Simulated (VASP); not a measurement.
All values below come from PBE GGA, VASP's PBE PAW potentials (set 64) (plane waves; VASP).

VASP ran on this input.

File POSCAR:
```
As
4.2920470
  0.4374159929   0.2525422019   0.8630699990
 -0.4374159929   0.2525422019   0.8630699990
  0.0000000000  -0.5050844038   0.8630699990
As
2
Cartesian
  0.0021065954  -0.0103921116   0.5868220060
 -0.0021065954   0.0103921116   2.0023879910
```

### INCAR
```
! general
SYSTEM =As
PREC   =Accurate
ENCUT  =300   ! plane-wave cut-off (eV)
LREAL  =.FALSE.
LASPH  =.TRUE.

! electronic loop
EDIFF  =1E-6
NELM   =100   ! most electronic steps
ALGO   =Normal   ! blocked Davidson
LMAXMIX=4

! smearing
ISMEAR =0
SIGMA  =0.136   ! width (eV)

! functional
GGA    =PE   ! PBE

! ions
ISIF   =2

! output
LWAVE  =.FALSE.
LCHARG =.FALSE.
```

KPOINTS:
```
Automatic mesh
0
Gamma
7 7 7
0 0 0
```

POTCAR, in this order: As (PBE.64 set). Program: vasp_std.

The resulting files:

File OSZICAR:
```
       N       E                     dE             d eps       ncg     rms          rms(c)
DAV:   1     0.195354806670E+02    0.19535E+02   -0.31894E+03  3128   0.590E+02
DAV:   2    -0.851106390083E+01   -0.28047E+02   -0.27207E+02  4631   0.101E+02
DAV:   3    -0.934257363992E+01   -0.83151E+00   -0.82994E+00  3674   0.203E+01
DAV:   4    -0.934631955135E+01   -0.37459E-02   -0.37452E-02  3829   0.146E+00
DAV:   5    -0.934632940975E+01   -0.98584E-05   -0.98587E-05  3561   0.666E-02    0.320E+00
DAV:   6    -0.933691434100E+01    0.94151E-02   -0.50485E-03  3303   0.560E-01    0.192E+00
DAV:   7    -0.933206913395E+01    0.48452E-02   -0.11483E-02  3191   0.865E-01    0.901E-02
DAV:   8    -0.933223823804E+01   -0.16910E-03   -0.25889E-04  3246   0.118E-01    0.245E-02
DAV:   9    -0.933227900048E+01   -0.40762E-04   -0.47414E-05  3451   0.556E-02    0.949E-03
DAV:  10    -0.933227902615E+01   -0.25674E-07   -0.32021E-06  3379   0.122E-02
   1 F= -.93322790E+01 E0= -.93316200E+01  d E =-.131813E-02
```

File OUTCAR:
```
------------------------ aborting loop because EDIFF is reached ----------------------------------------
  FORCE on cell =-STRESS in cart. coord.  units (eV):
  Direction    XX          YY          ZZ          XY          YZ          ZX
  --------------------------------------------------------------------------------------
  Total        0.2176018      0.7164754     -0.1807636      0.0305165      0.6738890     -0.1176253
  in kB        7.7082156     25.3800541     -6.4032765      1.0809998     23.8714962     -4.1666993
  external PRESSURE =       8.8949977 kB  Pullay stress =       0.0000000 kB
  volume of cell :       45.23
      direct lattice vectors                 reciprocal lattice vectors
     1.877410000  1.083923000  3.704337000     0.266324351  0.153762460  0.089984614
    -1.877410000  1.083923000  3.704337000    -0.266324351  0.153762460  0.089984614
     0.000000000 -2.167846000  3.704337000     0.000000000 -0.307524920  0.089984614
 POSITION                                       TOTAL-FORCE (eV/Angst)
 -----------------------------------------------------------------------------------
      0.00904     -0.04460      2.51867        -0.079459      0.504973     -0.118533
     -0.00904      0.04460      8.59434         0.079459     -0.504973      0.118533
 -----------------------------------------------------------------------------------
    total drift:                               -0.000000      0.000000     -0.000000
  FREE ENERGIE OF THE ION-ELECTRON SYSTEM (eV)
  ---------------------------------------------------
  free  energy   TOTEN  =        -9.3322790262 eV

  energy  without entropy=       -9.3309608934  energy(sigma->0) =       -9.33161996
```
(Selected blocks of OUTCAR.)

The structure comes from a computed database's As entry; how it stands against other phases isn't given here. The cell was not relaxed at this level, atoms are displaced from their ideal sites.
